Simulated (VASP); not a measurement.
VASP runs on HfGe$_{2}$ (space group Cmcm) share one base input (PBEsol GGA, plane waves, VASP's PBE PAW potentials (set 64)) and change the settings named in each case.

### POSCAR
```
HfGe2
1
    1.8930500000    -7.4878400000     0.0000000000
    1.8930500000     7.4878400000     0.0000000000
    0.0000000000     0.0000000000     3.7528000000
Hf Ge
2 4
Direct
  0.1061300000   0.8938700000   0.2500000000
  0.8938700000   0.1061300000   0.7500000000
  0.4404200000   0.5595800000   0.2500000000
  0.5595800000   0.4404200000   0.7500000000
  0.2501500000   0.7498500000   0.7500000000
  0.7498500000   0.2501500000   0.2500000000
```

**KPOINTS**
```
kpoints
0
Gamma
 4 4 4
```

**INCAR**
```
! general
SYSTEM  = HfGe2
PREC    = Accurate
ENCUT   = 300   ! plane-wave cut-off (eV)
LREAL   = .FALSE.   ! projection in real space or not
LASPH   = .TRUE.   ! aspherical one-centre terms

! electronic loop
EDIFF   = 1E-6   ! SCF stop (eV)
NELM    = 100
ALGO    = Normal
LMAXMIX = 6

! smearing
ISMEAR  = -1   ! Fermi-Dirac
SIGMA   = 0.1   ! width (eV)

! functional
GGA     = PS   ! PBEsol

! ions
ISIF    = 2

! output
LWAVE   = .FALSE.
LCHARG  = .FALSE.
```

POTCAR, in this order: Hf_pv Ge_d (PBE.64 set). Program: vasp_std.

```
change                                                                                                                                                              E(σ→0) (eV/atom)  pressure (GPa)  −TS (eV)
------------------------------------------------------------------------------------------------------------------------------------------------------------------  ----------------  --------------  --------
base run                                                                                                                                                                     -7.3368           -3.19   -0.0778
GGA removed, POTCAR Hf_pv Ge_d (LDA.64 set)                                                                                                                                  -7.5832           -6.05   -0.0779
GGA_COMPAT = .FALSE., LNONCOLLINEAR = .TRUE., LSORBIT = .TRUE., MAGMOM = 0.0 0.0 0.0 0.0 0.0 0.0 0.0 0.0 0.0 0.0 0.0 0.0 0.0 0.0 0.0 0.0 0.0 0.0, program vasp_ncl           -7.5716           -3.32   -0.0761
KPOINTS 7×7×7 Γ-centred mesh                                                                                                                                                 -7.3512             [?]       [?]
```

Question: Some entries are withheld; supply them.

Answer: 
- KPOINTS 7×7×7 Γ-centred mesh, pressure (GPa): -3.34
- KPOINTS 7×7×7 Γ-centred mesh, −TS (eV): -0.0588

Energies of different potentials or functionals have different zeros.  Unless said otherwise, spin-orbit coupling is left out, though it shifts the bands of the heavy elements here. At 300 eV the pressure can carry a Pulay error.

Left out are runs that ran out of time, are held back, or changed the cell or the kind of run, fixed moments of cells without a moment, rows past the twelfth, gaps on odd meshes, pressures of charged cells and columns that move by less than the noise.

The structure comes from a computed database's HfGe2 entry; how it stands against other phases isn't given here. The cell was not relaxed at this level.
